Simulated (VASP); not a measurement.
# TeWSe in VASP: single point with PBEsol

Aim: the single point of TeWSe with PBEsol.

Program: VASP 6.6.1. These are calculated values, not measurements. Logs are shortened: lines on timing, memory, paths and dates and some standing lists are left out, and cuts for length are marked.

**1. The slab as given**

The cell holds a slab with vacuum, 3 atoms: a = 3.411 Å, b = 3.411 Å, c = 25.320 Å, α = 90.00°, β = 90.00°, γ = 120.00°.

The cell was built by a generator and needn't be a form met in nature.

**2. Single point, PBEsol**

Contents of INCAR:

```
PREC = Accurate
ENCUT = 520
EDIFF = 1E-7
ISMEAR = 0
SIGMA = 0.04
LREAL = F
LASPH = T
NELM = 100
ALGO = Fast
ISIF = 2
LWAVE = F
LCHARG = F
LDIPOL = T
IDIPOL = 3
DIPOL = 0.5 0.5 0.633
GGA = PS
NBANDS = 20
```

Contents of KPOINTS:

```
regular mesh
0
Gamma
  12 12 1
```

Contents of POSCAR:

```
TeWSe
1.0
    3.4112733953      0.0000000000      0.0000000000
   -1.7056366976      2.9542494195      0.0000000000
    0.0000000000      0.0000000000     25.3200000000
Se W Te
1 1 1
Direct
    0.0000000000      0.0000000000      0.5661144735
    0.3333333333      0.6666666667      0.6294353862
    0.0000000000      0.0000000000      0.7025743165
```

Potentials or basis: VASP PAW PBE potentials, release 64 (Se, W_sv, Te).

Run with:

```console
$ cat potpaw_PBE.64/Se/POTCAR potpaw_PBE.64/W_sv/POTCAR potpaw_PBE.64/Te/POTCAR > POTCAR
$ mpirun -np 1 vasp_std > vasp.out
```

OUTCAR:

```text
PREC = Accurate
   ENCUT = 520
   EDIFF = 1E-7
   ISMEAR = 0
   LREAL = F
   LASPH = T
   NELM = 100
   ISIF = 2
   GGA = PS

 ion  position               nearest neighbor table
   1  0.000  0.000  0.566-   2 2.54   2 2.54   2 2.54
   2  0.333  0.667  0.629-   1 2.54   1 2.54   1 2.54   3 2.70   3 2.70   3 2.70
   3  0.000  0.000  0.703-   2 2.70   2 2.70   2 2.70

  LATTYP: Found a hexagonal cell.
 ALAT       =     3.4112733953
 C/A-ratio  =     7.4224481787

  Lattice vectors:

 A1 = (   3.4112733953,   0.0000000000,   0.0000000000)
 A2 = (  -1.7056366976,   2.9542494195,   0.0000000000)
 A3 = (   0.0000000000,   0.0000000000,  25.3200000000)

Analysis of symmetry for initial positions (statically):
=====================================================================
 Subroutine PRICEL returns:
 Original cell was already a primitive cell.

 Routine SETGRP: Setting up the symmetry group for a
 hexagonal supercell.

 Subroutine GETGRP returns: Found  6 space group operations
 (whereof  6 operations were pure point group operations)
 out of a pool of 24 trial point group operations.

The static configuration has the point symmetry C_3v.

Analysis of symmetry for dynamics (positions and initial velocities):
=====================================================================
 Subroutine PRICEL returns:
 Original cell was already a primitive cell.

 Routine SETGRP: Setting up the symmetry group for a
 hexagonal supercell.

 Subroutine GETGRP returns: Found  6 space group operations
 (whereof  6 operations were pure point group operations)
 out of a pool of 24 trial point group operations.

The dynamic configuration has the point symmetry C_3v.

 Subroutine INISYM returns: Found  6 space group operations
 (whereof  6 operations are pure point group operations),
 and found     1 'primitive' translations

----------------------------------------------------------------------------------------

                                     Primitive cell

  volume of cell :     255.1687

  direct lattice vectors                    reciprocal lattice vectors
     3.411273395  0.000000000  0.000000000     0.293145663  0.169247727  0.000000000
    -1.705636698  2.954249419  0.000000000     0.000000000  0.338495455  0.000000000
     0.000000000  0.000000000 25.320000000     0.000000000  0.000000000  0.039494471

  length of vectors
     3.411273395  3.411273395 25.320000000     0.338495455  0.338495455  0.039494471

  position of ions in fractional coordinates (direct lattice)
     0.000000000  0.000000000  0.566114474
     0.333333333  0.666666667  0.629435386
     0.000000000  0.000000000  0.702574316

  ion indices of the primitive-cell ions
   primitive index   ion index
                 1           1
                 2           2
                 3           3

----------------------------------------------------------------------------------------

 KPOINTS: regular mesh

Automatic generation of k-mesh.
 Grid dimensions read from file:
 generate k-points for:   12   12    1

 Generating k-lattice:

  Cartesian coordinates                     Fractional coordinates (reciprocal lattice)
     0.024428805  0.014103977  0.000000000     0.083333333  0.000000000  0.000000000
     0.000000000  0.028207955  0.000000000     0.000000000  0.083333333  0.000000000
     0.000000000  0.000000000  0.039494471     0.000000000  0.000000000  1.000000000

  Length of vectors
     0.028207955  0.028207955  0.039494471

  Shift w.r.t. Gamma in fractional coordinates (k-lattice)
     0.000000000  0.000000000  0.000000000

 Subroutine IBZKPT returns following result:
 ===========================================

 Found     19 irreducible k-points:

 Following reciprocal coordinates:
            Coordinates               Weight
  0.000000  0.000000  0.000000      1.000000
  0.083333  0.000000  0.000000      6.000000
  0.166667  0.000000  0.000000      6.000000
  0.250000 -0.000000  0.000000      6.000000
  0.333333  0.000000  0.000000      6.000000
  0.416667 -0.000000  0.000000      6.000000
[... 11 lines left out ...]
  0.333333  0.250000  0.000000     12.000000
  0.333333  0.333333  0.000000      2.000000
   k-points           NKPTS =     19   k-points in BZ     NKDIM =     19   number of bands    NBANDS=     20
   number of dos      NEDOS =    301   number of ions     NIONS =      3
   total plane-waves  NPLWV = 150528
   dimension x,y,z NGX =    28 NGY =   28 NGZ =  192
   dimension x,y,z NGXF=    56 NGYF=   56 NGZF=  384
   ions per type =               1   1   1
   NGX,Y,Z   is equivalent  to a cutoff of  13.65, 13.65, 12.61 a.u.
   NGXF,Y,Z  is equivalent  to a cutoff of  27.29, 27.29, 25.21 a.u.
 SYSTEM =  unknown system
   PREC   = accura    normal or accurate (medium, high low for compatibility)
   ISTART =      0    job   : 0-new  1-cont  2-samecut
   ICHARG =      2    charge: 1-file 2-atom 10-const
   ISPIN  =      1    spin polarized calculation?
   LNONCOLLINEAR =      F non collinear calculations
   LSORBIT =      F    spin-orbit coupling
   LASPH  =      T    aspherical Exc in radial PAW
   ENCUT  =  520.0 eV  38.22 Ry    6.18 a.u.   6.34  6.34 47.08*2*pi/ulx,y,z
   NELM   =    100;   NELMIN=  2; NELMDL= -5     # of ELM steps
   EDIFF  = 0.1E-06   stopping-criterion for ELM
   LREAL  =      F    real-space projection
   EDIFFG = 0.1E-05   stopping-criterion for IOM
   NSW    =      0    number of steps for IOM
   IBRION =     -1    ionic relax: 0-MD 1-quasi-New 2-CG
   NFREE  =      0    steps in history (QN), initial steepest desc. (CG)
   ISIF   =      2    stress and relaxation
   ISYM   =      2    0-nonsym 1-usesym 2-fastsym
   POTIM  = 0.5000    time-step for ionic-motion
   TEBEG  =    0.0;   TEEND  =   0.0 temperature during run
   PSTRESS=    0.0 pullay stress
   NELECT =      26.0000    total number of electrons
   NUPDOWN=      -1.0000    fix difference up-down
   EMIN   =  10.00;   EMAX   =-10.00  energy-range for DOS
   EFERMI =   0.00;   METHOD = LEGACY
   ISMEAR =     0;   SIGMA  =   0.04  broadening in eV -4-tet -1-fermi 0-gaus
   EFERMI_NEDOS =   21; number of points for ismear=-14 and -15
   IALGO  =     68    algorithm
   IMIX   =      4    mixing-type and parameters
     AMIX     =   0.40;   BMIX     =  1.00
     AMIX_MAG =   1.60;   BMIX_MAG =  1.00
  volume/ion in A,a.u.               =      85.06       573.99
  Fermi-wavevector in a.u.,A,eV,Ry     =   0.764640  1.444959  7.954970  0.584674
  Thomas-Fermi vector in A             =   1.864586
   LORBIT       =      0    0 simple, 1 ext, 2 COOP (PROOUT), +10 PAW based schemes
   GGA     = PS    functional components
   LHFCALC =     F    Hartree Fock is set to
   AEXX    =    0.0000 exact exchange contribution
   IVDW    =     0    specifies the selected vdW correction
   LEPSILON=     F    determine dielectric tensor
   LRPA    =     F    only Hartree local field effects (RPA)
 non-spin polarized calculation
 RMM-DIIS sequential band-by-band and
 Gauss-broadening in eV      SIGMA  =   0.04
  energy-cutoff  :      520.00
  volume of cell :      255.17
 maximum number of plane-waves:      6919
 NGX is ok and might be reduce to    28
   NGX = 13   NGY = 13   NGZ = 95

 dipolmoment           0.000000      0.000000      0.000006 electrons x Angstroem

 number of electron      26.0000001 magnetization

 dipolmoment           0.000000      0.000000     -0.036651 electrons x Angstroem

 Free energy of the ion-electron system (eV)
  ---------------------------------------------------
  ext. energy  EPLUGINS =         0.00000000
  ---------------------------------------------------
  free energy    TOTEN  =       -22.04347047 eV

  energy without entropy =      -22.04347047  energy(sigma->0) =      -22.04347047

 E-fermi :  -1.5194     XC(G=0):  -3.2644

 val. band max:       -1.8806859270   @ k =   0.3333   0.3333   0.0000
 cond. band min:      -0.5058993879   @ k =   0.3333   0.3333   0.0000
 fundamental gap:      1.3747865391
 Fermi energy:        -1.5193563108

 k-point     1 :       0.0000    0.0000    0.0000
  band No.  band energies     occupation
      1     -75.7268      2.00000
      2     -39.9668      2.00000
      3     -39.8777      2.00000
      4     -39.8777      2.00000
      5     -15.9861      2.00000
      6     -14.4431      2.00000
[... 12 lines left out ...]
     19       2.9382      0.00000
     20       3.2399      0.00000

 k-point     2 :       0.0833    0.0000    0.0000
  band No.  band energies     occupation
      1     -75.7264      2.00000
      2     -39.9647      2.00000
      3     -39.8885      2.00000
      4     -39.8803      2.00000
      5     -15.8951      2.00000
      6     -14.3706      2.00000
[... 12 lines left out ...]
     19       3.1884      0.00000
     20       3.3706      0.00000

 k-point     3 :       0.1667    0.0000    0.0000
  band No.  band energies     occupation
      1     -75.7253      2.00000
      2     -39.9590      2.00000
      3     -39.9177      2.00000
      4     -39.8872      2.00000
      5     -15.6391      2.00000
      6     -14.1537      2.00000
[... 12 lines left out ...]
     19       3.6059      0.00000
     20       3.6866      0.00000

 k-point     4 :       0.2500   -0.0000    0.0000
  band No.  band energies     occupation
      1     -75.7237      2.00000
      2     -39.9575      2.00000
      3     -39.9509      2.00000
      4     -39.8966      2.00000
      5     -15.2712      2.00000
      6     -13.7979      2.00000
[... 314 lines left out ...]
 k-point    18 :       0.3333    0.2500    0.0000
  band No.  band energies     occupation
      1     -75.7202      2.00000
      2     -40.0088      2.00000
      3     -39.9606      2.00000
      4     -39.9325      2.00000
      5     -14.3346      2.00000
      6     -12.3918      2.00000
[... 12 lines left out ...]
     19       4.5506      0.00000
     20       5.9255      0.00000

 k-point    19 :       0.3333    0.3333    0.0000
  band No.  band energies     occupation
      1     -75.7199      2.00000
      2     -39.9971      2.00000
      3     -39.9790      2.00000
      4     -39.9314      2.00000
      5     -14.2805      2.00000
      6     -12.2756      2.00000
[... 12 lines left out ...]
     19       3.9495      0.00000
     20       6.3384      0.00000

------------------------ aborting loop because EDIFF is reached ----------------------------------------

 vacuum level on the upper side and lower side of the slab       (xc-potential included)        -0.330         0.315

  FORCE on cell =-STRESS in cart. coord.  units (eV):
  Direction    XX          YY          ZZ          XY          YZ          ZX
  --------------------------------------------------------------------------------------
  -------------------------------------------------------------------------------------
  Total       -0.5134962     -0.5134962      0.3741201     -0.0000000      0.0000000      0.0000000
  in kB       -3.2241884     -3.2241884      2.3490608     -0.0000000      0.0000000      0.0000000
  external PRESSURE =      -1.3664387 kB  Pullay stress =       0.0000000 kB

 VOLUME and BASIS-vectors are now :
 -----------------------------------------------------------------------------
  energy-cutoff  :      520.00
  volume of cell :      255.17
      direct lattice vectors                 reciprocal lattice vectors
     3.411273395  0.000000000  0.000000000     0.293145663  0.169247727  0.000000000
    -1.705636698  2.954249419  0.000000000     0.000000000  0.338495455  0.000000000
     0.000000000  0.000000000 25.320000000     0.000000000  0.000000000  0.039494471

 POSITION                                       TOTAL-FORCE (eV/Angst)
 -----------------------------------------------------------------------------------
      0.00000      0.00000     14.33402        -0.000000      0.000000     -0.123566
     -0.00000      1.96950     15.93730         0.000000      0.000000      0.022165
      0.00000      0.00000     17.78918        -0.000000     -0.000000      0.101402
 -----------------------------------------------------------------------------------
    total drift:                                0.000000     -0.000000      0.000101

  FREE ENERGIE OF THE ION-ELECTRON SYSTEM (eV)
  ---------------------------------------------------
  free  energy   TOTEN  =       -22.0434704726 eV

  energy  without entropy=      -22.0434704726  energy(sigma->0) =      -22.04347047

 vacuum level on the upper side and lower side of the slab         2.823         3.481
```

It took 2.5 min on 1 thread of Intel Xeon 6975P-C (Granite Rapids), shared host; peak memory 0.43 GiB.

What came out:

```yaml
Free_energy: -22.0435 eV
Largest_force: 0.124 eV/Å
Band_gap_on_the_k_mesh: 1.37 eV, direct
```

Forces in eV/Å, atoms in the order of the input:
```
Se   0.000  0.000 -0.124
W    0.000  0.000  0.022
Te   0.000  0.000  0.101
```

Levels at points of the mesh, in eV from the valence-band top:
```
           k point  band 10  band 11  band 12  band 13  band 14  band 15  band 16  band 17
(0.00, 0.00, 0.00)    -2.19    -0.87    -0.87    -0.15     2.96     2.96     3.76     3.76
(0.50, 0.00, 0.00)    -2.77    -1.89    -0.88    -0.58     2.15     2.36     3.24     4.15
```

Caveat: the PAW data sets were made with another functional, which shifts forces and pressure a little; spin-orbit coupling is left out, which moves the levels of the heavy elements.
